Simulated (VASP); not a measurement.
A convergence study with VASP on AlN (zinc blende): a few settings are varied, all else stays as given below, so the limit is that of these other settings. The cell's lengths are 1 % over those of the tabulated start and one atom is moved, so it is off equilibrium.

```xyz
2
Lattice="0.0000 2.2119 2.2119 2.2119 0.0000 2.2119 2.2119 2.2119 0.0000" Properties=species:S:1:pos:R:3 pbc="T T T"
Al     0.0000     0.0000     0.0000
N      1.1666     1.1059     1.1059
```

Calculation: PBEsol GGA, VASP's PBE PAW potentials (set 64) (plane waves; VASP). The last row used: LREAL = Auto, 700 eV cut-off, 8×8×8 Γ-centred mesh, Gaussian smearing of 0.050 eV, potentials Al N.

Gaps are read on the run's mesh, which can miss a band edge.

```tsv
setting	E (eV/atom)	pressure (GPa)	gap on the mesh (eV)	plane waves
ENCUT = 400, LREAL = .FALSE., PREC = Normal	-7.7875	-8.96	3.018	411
ENCUT = 500, LREAL = .FALSE., PREC = Normal	-7.7875	-5.62	3.012	568
ENCUT = 600, LREAL = .FALSE., PREC = Normal	-7.7881	-5.71	3.012	740
ENCUT = 700, LREAL = .FALSE., PREC = Normal	___	-5.71	3.013	941
ENCUT = 500, LREAL = .FALSE., PREC = Accurate	-7.7875	-5.62	3.012	568
ENCUT = 600, LREAL = .FALSE., PREC = Accurate	-7.7881	-5.71	3.012	740
ENCUT = 400, LREAL = Auto, PREC = Normal	-7.7879	-8.99	3.018	411
ENCUT = 500, LREAL = Auto, PREC = Normal	-7.7877	-6.02	3.012	568
ENCUT = 600, LREAL = Auto, PREC = Normal	-7.7880	-5.39	3.012	740
ENCUT = 700, LREAL = Auto, PREC = Normal	-7.7905	-5.57	3.013	941
ENCUT = 400, LREAL = Auto, PREC = Accurate	-7.7872	-8.99	3.017	411
ENCUT = 500, LREAL = Auto, PREC = Accurate	-7.7877	-5.62	3.012	568
ENCUT = 600, LREAL = Auto, PREC = Accurate	-7.7883	-5.71	3.012	740
ENCUT = 700, LREAL = Auto, PREC = Accurate	-7.7900	-5.73	3.013	941
```

Problem. What belongs in the blank?

Solution. 
- ENCUT = 700, LREAL = .FALSE., PREC = Normal, E (eV/atom): -7.7899
With PREC = Normal, real-space projection (LREAL = Auto) shifts the pressure by up to a few tenths of a GPa against LREAL = .FALSE. at the same cut-off.

Left out are rungs that failed or repeat a setting and relaxations that didn't move; long series are thinned to 24 rows.

The compound is AlN in the zinc blende structure, a metastable form; wurtzite is the usual one. The cell was not relaxed at this level, it is distorted from the ideal structure.
